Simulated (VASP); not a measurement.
# PbS in VASP: how settings move the PBE single point

Aim: see what changed inputs do to the PBE single point of PbS (rocksalt), under +3.0 % biaxial strain in x and y, free along z.

Code: VASP 6.6.1. PAW datasets, plane waves. Spin-unpolarised (in the reference); all numbers are computed.

## Step 1: The cell

The cell comes from an earlier relaxation with r2SCAN in another program, then strained, with the atoms relaxed again. Some of the altered inputs switch spin polarisation on.

Space group I4/mmm (No. 139), tetragonal; a = 4.351 Å, c = 5.930 Å in the conventional setting, 28.07 Å³ an atom. Around Pb lie 6 S at 2.96–3.08 Å; around S lie 6 Pb at 2.96–3.08 Å.

As a file:

```
CELL_PARAMETERS angstrom
0.00000 3.07685 2.96482
3.07685 0.00000 2.96482
3.07685 3.07685 0.00000
ATOMIC_POSITIONS crystal
Pb 0.00000 0.00000 0.00000
S 0.50000 0.50000 0.50000
```

## Step 2: The reference run

Input file INCAR:

```
ENCUT = 520.000000
SIGMA = 0.020000
EDIFF = 1.00e-07
GGA = PE
PREC = Accurate
IBRION = -1
ISIF = 2
ISMEAR = -1
NBANDS = 17
NELM = 120
NSW = 0
LASPH = .TRUE.
LCHARG = .FALSE.
LWAVE = .FALSE.
LREAL = .FALSE.
```

Input file KPOINTS:

```
KPOINTS created by Atomic Simulation Environment
0
Gamma
8 8 8
0 0 0
```

Input file POSCAR:

```
Pb S
 1.0000000000000000
     0.0000000000000000    3.0768496564999999    2.9648249019000001
     3.0768496564999999    0.0000000000000000    2.9648249019000001
     3.0768496564999999    3.0768496564999999    0.0000000000000000
 Pb  S
   1   1
Cartesian
  0.0000000000000000  0.0000000000000000  0.0000000000000000
  3.0768496564999999  3.0768496564999999  2.9648249019000001
```

A file KPOINTS_OPT adds named points for the levels; it doesn't enter the self-consistent loop.

Potentials: the recommended PBE PAW datasets, 20 valence electrons.

Started as:

```
$ mpirun -np 1 vasp_std
```

The closing lines of the self-consistent loop in OSZICAR:

```text
DAV:  11    -0.874423285796E+01    0.19323E-06   -0.62786E-05  2855   0.845E-02    0.123E-02
DAV:  12    -0.874423419797E+01   -0.13400E-05   -0.42379E-06  2508   0.199E-02    0.371E-03
DAV:  13    -0.874423419441E+01    0.35666E-08   -0.17561E-07  2689   0.448E-03
   1 F= -.87442342E+01 E0= -.87442342E+01  d E =-.581934E-08
```

Wall time 32 s (1 MPI rank of Intel Xeon Platinum 8488C, shared host); peak memory 0.22 GiB.

Values of the reference: energy (σ→0) -8.7442 eV, pressure -1.57 GPa, gap on the mesh 0.57 eV.

## Step 3: Altered input 1

Edit INCAR of step 2 so:

```diff
@@ -4,3 +4,2 @@
 GGA = PE
-PREC = Accurate
 IBRION = -1
@@ -15 +14,4 @@
 LREAL = .FALSE.
+ISPIN = 2
+MAGMOM = 3 3
+PREC = Single
```

KPOINTS is that of step 2.

POSCAR is that of step 2.

Started as:

```
$ mpirun -np 1 vasp_std
```

Printed to the terminal (iteration lines stand in OSZICAR):

```text
POSCAR found type information on POSCAR PbS
 POSCAR found :  2 types and       2 ions
 LDA part: xc-table for (Slater+PW92), standard interpolation
 POSCAR, INCAR and KPOINTS ok, starting setup
 FFT: planning ... GRIDC
 FFT: planning ... GRID_SOFT
 FFT: planning ... GRID
 WAVECAR not read
 entering main loop
```

OSZICAR:

```text
N       E                     dE             d eps       ncg     rms          rms(c)
DAV:   1     0.161044096910E+03    0.16104E+03   -0.95736E+03  4052   0.122E+03
DAV:   2     0.631706180089E+01   -0.15473E+03   -0.14858E+03  4285   0.311E+02
DAV:   3    -0.579516038895E+01   -0.12112E+02   -0.11954E+02  5166   0.912E+01
DAV:   4    -0.611554431119E+01   -0.32038E+00   -0.32005E+00  5189   0.164E+01
DAV:   5    -0.612718019673E+01   -0.11636E-01   -0.11635E-01  5966   0.304E+00    0.156E+01
DAV:   6    -0.863062014641E+01   -0.25034E+01   -0.23268E+00  5662   0.882E+00    0.558E+00
DAV:   7    -0.874521320627E+01   -0.11459E+00   -0.27529E-01  4549   0.341E+00    0.237E+00
DAV:   8    -0.874438728927E+01    0.82592E-03   -0.21091E-02  4840   0.101E+00    0.121E+00
DAV:   9    -0.874505052450E+01   -0.66324E-03   -0.46424E-03  5381   0.600E-01    0.435E-01
DAV:  10    -0.874415185817E+01    0.89867E-03   -0.12387E-03  4925   0.345E-01    0.153E-01
DAV:  11    -0.874426659349E+01   -0.11474E-03   -0.12782E-04  5235   0.128E-01    0.969E-02
DAV:  12    -0.874439239467E+01   -0.12580E-03   -0.14092E-04  4468   0.721E-02    0.292E-02
DAV:  13    -0.874439978341E+01   -0.73887E-05   -0.12722E-05  5537   0.302E-02    0.747E-03
DAV:  14    -0.874440019850E+01   -0.41509E-06   -0.24070E-06  5199   0.135E-02    0.305E-03
DAV:  15    -0.874440050513E+01   -0.30664E-06   -0.59283E-07  4947   0.555E-03    0.104E-03
DAV:  16    -0.874440057952E+01   -0.74383E-07   -0.10619E-07  4380   0.235E-03
   1 F= -.87444006E+01 E0= -.87444006E+01  d E =-.581358E-08  mag=     0.0000
```

Parts of OUTCAR:

```text
k-points           NKPTS =     59   k-points in BZ     NKDIM =     59   number of bands    NBANDS=     17

   NELECT =      20.0000    total number of electrons

   dimension x,y,z NGX =    32 NGY =   32 NGZ =   32
   dimension x,y,z NGXF=    32 NGYF=   32 NGZF=   32

  energy-cutoff  :      520.00
  volume of cell :       56.14
      direct lattice vectors                 reciprocal lattice vectors
     0.000000000  3.076849656  2.964824902    -0.162503878  0.162503878  0.168644023
     3.076849656  0.000000000  2.964824902     0.162503878 -0.162503878  0.168644023
     3.076849656  3.076849656  0.000000000     0.162503878  0.162503878 -0.168644023

 k-points in reciprocal lattice and weights: KPOINTS created by Atomic Simulation Env
   0.00000000  0.00000000  0.00000000       0.002
   0.12500000  0.00000000  0.00000000       0.016
   0.25000000  0.00000000  0.00000000       0.016
   0.37500000 -0.00000000  0.00000000       0.016
   0.50000000  0.00000000  0.00000000       0.008
   0.12500000  0.12500000  0.00000000       0.004
   0.25000000  0.12500000  0.00000000       0.016
   0.37500000  0.12500000  0.00000000       0.016
[... 51 more k-points ...]

 E-fermi :   5.1411

 k-point     1 :       0.0000    0.0000    0.0000
  band No.  band energies     occupation
      1     -11.8378      1.00000
      2     -11.8250      1.00000
      3     -11.8238      1.00000
      4     -11.8238      1.00000
      5     -11.7988      1.00000
      6      -8.0773      1.00000
      7      -1.2605      1.00000
      8       2.8694      1.00000
      9       3.1678      1.00000
     10       3.1678      1.00000
     11       9.6353      0.00000
     12       9.6354      0.00000
     13      10.4348      0.00000
     14      11.7359      0.00000
     15      11.7359      0.00000
     16      11.9555      0.00000
     17      13.4113      0.00000

 k-point     2 :       0.1250    0.0000    0.0000
  band No.  band energies     occupation
      1     -11.8362      1.00000
      2     -11.8277      1.00000
      3     -11.8218      1.00000
      4     -11.8185      1.00000
      5     -11.8007      1.00000
      6      -7.9596      1.00000
      7      -1.6126      1.00000
      8       2.9919      1.00000
      9       3.1882      1.00000
     10       3.3509      1.00000
     11       8.6758      0.00000
     12       9.0050      0.00000
     13       9.6026      0.00000
     14      11.7088      0.00000
     15      12.0958      0.00000
     16      12.2039      0.00000
     17      14.4004      0.00000

[... the tables of k-points 3 to 59 left out ...]

  Total       -0.9727478     -0.9727478      0.3055464      0.0000000     -0.0000000      0.0000000
  in kB      -27.7631820    -27.7631820      8.7205963      0.0000000     -0.0000000      0.0000000
  external PRESSURE =     -15.6019226 kB  Pullay stress =       0.0000000 kB

 POSITION                                       TOTAL-FORCE (eV/Angst)
 -----------------------------------------------------------------------------------
      0.00000      0.00000      0.00000         0.000000      0.000000      0.000000
      3.07685      3.07685      2.96482         0.000000      0.000000      0.000000
 -----------------------------------------------------------------------------------
    total drift:                                0.000000     -0.000000      0.000000

  FREE ENERGIE OF THE ION-ELECTRON SYSTEM (eV)
  ---------------------------------------------------
  free  energy   TOTEN  =        -8.7444005795 eV

  energy  without entropy=       -8.7444005737  energy(sigma->0) =       -8.74440058
```

It took 68 s on 1 MPI rank of Intel Xeon Platinum 8488C, shared host; peak memory 0.19 GiB.

Changed: ISPIN = 2, MAGMOM = 3 3, PREC = Single. VASP runs to the end. Against the reference the energy moves by -0.1 meV/atom. The run starts with moments and ends with 0.00 μB a cell: no net moment is left.

## Step 4: Altered input 2

Input file INCAR:

```
ENCUT = 520.000000
SIGMA = 0.020000
EDIFF = 1.00e-07
PREC = Accurate
IBRION = -1
ISIF = 2
ISMEAR = -1
NSW = 0
LASPH = .TRUE.
LCHARG = .FALSE.
LWAVE = .FALSE.
LREAL = .FALSE.
METAGGA = TPSS
NBANDS = 12
NELM = 91
```

KPOINTS is that of step 2.

POSCAR is that of step 2.

Started as:

```
$ mpirun -np 1 vasp_std
```

Standard output, without the iteration lines:

```text
POSCAR found type information on POSCAR PbS
 POSCAR found :  2 types and       2 ions
 -----------------------------------------------------------------------------
|                                                                             |
|                                                                             |
|     You enforced a specific xc type in the INCAR file but a different       |
|     I HOPE YOU KNOW WHAT YOU ARE DOING!                                     |
|                                                                             |
 -----------------------------------------------------------------------------

 LDA part: xc-table for (None), standard interpolation
 POSCAR, INCAR and KPOINTS ok, starting setup
 FFT: planning ... GRIDC
 FFT: planning ... GRID_SOFT
 FFT: planning ... GRID
 WAVECAR not read
 entering main loop
```

OSZICAR:

```text
N       E                     dE             d eps       ncg     rms          rms(c)
DAV:   1     0.161052614865E+03    0.16105E+03   -0.99166E+03  1416   0.173E+03
DAV:   2     0.195719227282E+01   -0.15910E+03   -0.15683E+03  1460   0.404E+02
DAV:   3    -0.136579672368E+02   -0.15615E+02   -0.15259E+02  1816   0.126E+02
DAV:   4    -0.142475139409E+02   -0.58955E+00   -0.58899E+00  1684   0.240E+01
DAV:   5    -0.142696337981E+02   -0.22120E-01   -0.22112E-01  2032   0.427E+00    0.481E+00
DAV:   6    -0.134559977696E+02    0.81364E+00   -0.44240E+00  1496   0.334E+01    0.207E+00
DAV:   7    -0.132995311108E+02    0.15647E+00   -0.85178E-01  2000   0.660E+00    0.142E+00
DAV:   8    -0.133272024781E+02   -0.27671E-01   -0.16790E-01  1624   0.297E+00    0.102E+00
DAV:   9    -0.133180480762E+02    0.91544E-02   -0.51651E-02  1756   0.192E+00    0.230E-01
DAV:  10    -0.133191971156E+02   -0.11490E-02   -0.47224E-03  1712   0.550E-01    0.102E-01
DAV:  11    -0.133192364932E+02   -0.39378E-04   -0.15801E-04  1776   0.237E-01    0.333E-02
DAV:  12    -0.133193150117E+02   -0.78519E-04   -0.16030E-04  1568   0.152E-01    0.276E-02
DAV:  13    -0.133193144122E+02    0.59953E-06   -0.46154E-06  1804   0.176E-02    0.140E-02
DAV:  14    -0.133193158926E+02   -0.14805E-05   -0.18939E-05  1844   0.275E-02    0.745E-03
DAV:  15    -0.133193150997E+02    0.79290E-06   -0.19291E-06  1736   0.883E-03    0.371E-03
DAV:  16    -0.133193151062E+02   -0.65054E-08   -0.17022E-07  1292   0.373E-03
   1 F= -.13319315E+02 E0= -.13319315E+02  d E =-.343297E-08
```

Parts of OUTCAR:

```text
k-points           NKPTS =     59   k-points in BZ     NKDIM =     59   number of bands    NBANDS=     12

   NELECT =      20.0000    total number of electrons

   dimension x,y,z NGX =    32 NGY =   32 NGZ =   32
   dimension x,y,z NGXF=    64 NGYF=   64 NGZF=   64

  energy-cutoff  :      520.00
  volume of cell :       56.14
      direct lattice vectors                 reciprocal lattice vectors
     0.000000000  3.076849656  2.964824902    -0.162503878  0.162503878  0.168644023
     3.076849656  0.000000000  2.964824902     0.162503878 -0.162503878  0.168644023
     3.076849656  3.076849656  0.000000000     0.162503878  0.162503878 -0.168644023

 k-points in reciprocal lattice and weights: KPOINTS created by Atomic Simulation Env
   0.00000000  0.00000000  0.00000000       0.002
   0.12500000  0.00000000  0.00000000       0.016
   0.25000000  0.00000000  0.00000000       0.016
   0.37500000 -0.00000000  0.00000000       0.016
   0.50000000  0.00000000  0.00000000       0.008
   0.12500000  0.12500000  0.00000000       0.004
   0.25000000  0.12500000  0.00000000       0.016
   0.37500000  0.12500000  0.00000000       0.016
[... 51 more k-points ...]

 E-fermi :   5.0888

 k-point     1 :       0.0000    0.0000    0.0000
  band No.  band energies     occupation
      1     -11.9631      2.00000
      2     -11.9536      2.00000
      3     -11.9506      2.00000
      4     -11.9506      2.00000
      5     -11.9295      2.00000
      6      -8.3972      2.00000
      7      -1.3067      2.00000
      8       2.7832      2.00000
      9       3.0748      2.00000
     10       3.0748      2.00000
     11       9.7195      0.00000
     12       9.7195      0.00000

 k-point     2 :       0.1250    0.0000    0.0000
  band No.  band energies     occupation
      1     -11.9615      2.00000
      2     -11.9561      2.00000
      3     -11.9486      2.00000
      4     -11.9454      2.00000
      5     -11.9314      2.00000
      6      -8.2805      2.00000
      7      -1.6693      2.00000
      8       2.9047      2.00000
      9       3.0932      2.00000
     10       3.2676      2.00000
     11       8.7083      0.00000
     12       9.0776      0.00000

 k-point     3 :       0.2500    0.0000    0.0000
  band No.  band energies     occupation
      1     -11.9632      2.00000
      2     -11.9599      2.00000
      3     -11.9473      2.00000
      4     -11.9317      2.00000
      5     -11.9303      2.00000
      6      -7.9610      2.00000
      7      -2.4774      2.00000
      8       3.0755      2.00000
      9       3.1500      2.00000
     10       3.7858      2.00000
     11       7.2001      0.00000
     12       8.0324      0.00000

 k-point     4 :       0.3750   -0.0000    0.0000
  band No.  band energies     occupation
      1     -11.9704      2.00000
      2     -11.9616      2.00000
      3     -11.9498      2.00000
      4     -11.9223      2.00000
      5     -11.9178      2.00000
      6      -7.5604      2.00000
      7      -3.2788      2.00000
      8       3.2286      2.00000
      9       3.2449      2.00000
     10       4.3615      2.00000
     11       6.0193      0.00000
     12       7.2446      0.00000

[... the tables of k-points 5 to 59 left out ...]

  Total       -1.1697426     -1.1697426      0.1789034      0.0000000      0.0000000      0.0000000
  in kB      -33.3856095    -33.3856095      5.1060791      0.0000000      0.0000000      0.0000000
  external PRESSURE =     -20.5550466 kB  Pullay stress =       0.0000000 kB

 POSITION                                       TOTAL-FORCE (eV/Angst)
 -----------------------------------------------------------------------------------
      0.00000      0.00000      0.00000         0.000000      0.000000      0.000000
      3.07685      3.07685      2.96482        -0.000000      0.000000     -0.000000
 -----------------------------------------------------------------------------------
    total drift:                                0.000000     -0.000000     -0.000000

  FREE ENERGIE OF THE ION-ELECTRON SYSTEM (eV)
  ---------------------------------------------------
  free  energy   TOTEN  =       -13.3193151062 eV

  energy  without entropy=      -13.3193151028  energy(sigma->0) =      -13.31931510
```

Wall time 99 s (1 MPI rank of Intel Xeon Platinum 8488C, shared host); peak memory 0.21 GiB.

Changed: METAGGA = TPSS, NBANDS = 12, NELM = 91. VASP runs to the end. Its total energy is on another scale than the reference's; the pressure goes from -1.6 to -2.1 GPa, the gap on the mesh goes from 0.57 to 0.60 eV. The functional is now TPSS, on datasets made with PBE.

## Step 5: Altered input 3

Input file INCAR:

```
ENCUT = 520.000000
EDIFF = 1.00e-07
GGA = PE
PREC = Accurate
IBRION = -1
ISIF = 2
NBANDS = 17
NELM = 120
NSW = 0
LASPH = .TRUE.
LCHARG = .FALSE.
LWAVE = .FALSE.
LREAL = Auto
ISMEAR = 1
SIGMA = 0.005
```

KPOINTS is that of step 2.

POSCAR is that of step 2.

Started as:

```
$ mpirun -np 1 vasp_std
```

Standard output, without the iteration lines:

```text
POSCAR found type information on POSCAR PbS
 POSCAR found :  2 types and       2 ions
 -----------------------------------------------------------------------------
|                                                                             |
|                                                                             |
|     You have a (more or less) 'small supercell' and for smaller cells       |
|     it is recommended to use the reciprocal-space projection scheme!        |
|     The real-space optimization is not efficient for small cells and it     |
|     is also less accurate ...                                               |
|     Therefore, set LREAL=.FALSE. in the INCAR file.                         |
|                                                                             |
 -----------------------------------------------------------------------------

 LDA part: xc-table for (Slater+PW92), standard interpolation
 POSCAR, INCAR and KPOINTS ok, starting setup
 FFT: planning ... GRIDC
 FFT: planning ... GRID_SOFT
 FFT: planning ... GRID
 WAVECAR not read
 entering main loop
```

OSZICAR:

```text
N       E                     dE             d eps       ncg     rms          rms(c)
DAV:   1     0.158594245802E+03    0.15859E+03   -0.95581E+03  2014   0.120E+03
DAV:   2     0.310423499976E+01   -0.15549E+03   -0.14979E+03  2160   0.312E+02
DAV:   3    -0.898358765770E+01   -0.12088E+02   -0.12005E+02  2564   0.917E+01
DAV:   4    -0.928854706021E+01   -0.30496E+00   -0.30471E+00  2610   0.162E+01
DAV:   5    -0.929984503089E+01   -0.11298E-01   -0.11297E-01  2910   0.304E+00    0.421E+00
DAV:   6    -0.873951365808E+01    0.56033E+00   -0.16724E+00  3107   0.808E+00    0.293E+00
DAV:   7    -0.874177262464E+01   -0.22590E-02   -0.14945E-01  2356   0.189E+00    0.178E+00
DAV:   8    -0.874573121180E+01   -0.39586E-02   -0.19826E-02  2442   0.143E+00    0.423E-01
DAV:   9    -0.874489952661E+01    0.83169E-03   -0.44150E-03  3122   0.527E-01    0.111E-01
DAV:  10    -0.874517962349E+01   -0.28010E-03   -0.47775E-04  2316   0.121E-01    0.926E-02
DAV:  11    -0.874517942631E+01    0.19718E-06   -0.62772E-05  2855   0.845E-02    0.123E-02
DAV:  12    -0.874518076743E+01   -0.13411E-05   -0.42378E-06  2508   0.199E-02    0.371E-03
DAV:  13    -0.874518076338E+01    0.40529E-08   -0.17557E-07  2689   0.448E-03
   1 F= -.87451808E+01 E0= -.87451815E+01  d E =0.226481E-05
```

OUTCAR, selected sections:

```text
k-points           NKPTS =     59   k-points in BZ     NKDIM =     59   number of bands    NBANDS=     17

   NELECT =      20.0000    total number of electrons

   dimension x,y,z NGX =    32 NGY =   32 NGZ =   32
   dimension x,y,z NGXF=    64 NGYF=   64 NGZF=   64

  energy-cutoff  :      520.00
  volume of cell :       56.14
      direct lattice vectors                 reciprocal lattice vectors
     0.000000000  3.076849656  2.964824902    -0.162503878  0.162503878  0.168644023
     3.076849656  0.000000000  2.964824902     0.162503878 -0.162503878  0.168644023
     3.076849656  3.076849656  0.000000000     0.162503878  0.162503878 -0.168644023

 k-points in reciprocal lattice and weights: KPOINTS created by Atomic Simulation Env
   0.00000000  0.00000000  0.00000000       0.002
   0.12500000  0.00000000  0.00000000       0.016
   0.25000000  0.00000000  0.00000000       0.016
   0.37500000 -0.00000000  0.00000000       0.016
   0.50000000  0.00000000  0.00000000       0.008
   0.12500000  0.12500000  0.00000000       0.004
   0.25000000  0.12500000  0.00000000       0.016
   0.37500000  0.12500000  0.00000000       0.016
[... 51 more k-points ...]

 E-fermi :   4.8588

 k-point     1 :       0.0000    0.0000    0.0000
  band No.  band energies     occupation
      1     -11.8378      2.00000
      2     -11.8251      2.00000
      3     -11.8238      2.00000
      4     -11.8238      2.00000
      5     -11.7989      2.00000
      6      -8.0777      2.00000
      7      -1.2610      2.00000
      8       2.8694      2.00000
      9       3.1677      2.00000
     10       3.1677      2.00000
     11       9.6354      0.00000
     12       9.6354      0.00000
     13      10.4348      0.00000
     14      11.7360      0.00000
     15      11.7360      0.00000
     16      11.9556      0.00000
     17      13.4108      0.00000

 k-point     2 :       0.1250    0.0000    0.0000
  band No.  band energies     occupation
      1     -11.8362      2.00000
      2     -11.8277      2.00000
      3     -11.8218      2.00000
      4     -11.8185      2.00000
      5     -11.8007      2.00000
      6      -7.9599      2.00000
      7      -1.6130      2.00000
      8       2.9919      2.00000
      9       3.1882      2.00000
     10       3.3509      2.00000
     11       8.6758      0.00000
     12       9.0051      0.00000
     13       9.6026      0.00000
     14      11.7087      0.00000
     15      12.0959      0.00000
     16      12.2040      0.00000
     17      14.4182      0.00000

[... the tables of k-points 3 to 59 left out ...]

  Total       -0.9894875     -0.9894875      0.2983722      0.0000000     -0.0000000      0.0000000
  in kB      -28.2409490    -28.2409490      8.5158357      0.0000000     -0.0000000      0.0000000
  external PRESSURE =     -15.9886875 kB  Pullay stress =       0.0000000 kB

 POSITION                                       TOTAL-FORCE (eV/Angst)
 -----------------------------------------------------------------------------------
      0.00000      0.00000      0.00000         0.000000     -0.000000      0.000000
      3.07685      3.07685      2.96482        -0.000000      0.000000      0.000000
 -----------------------------------------------------------------------------------
    total drift:                                0.000000     -0.000000     -0.000000

  FREE ENERGIE OF THE ION-ELECTRON SYSTEM (eV)
  ---------------------------------------------------
  free  energy   TOTEN  =        -8.7451807634 eV

  energy  without entropy=       -8.7451830282  energy(sigma->0) =       -8.74518152
```

Wall time 63 s (1 MPI rank of Intel Xeon Platinum 8488C, shared host); peak memory 0.19 GiB.

Changed: LREAL = Auto, ISMEAR = 1, SIGMA = 0.005. VASP runs to the end. Against the reference the energy moves by -0.5 meV/atom.

[end of part 1 of 2]
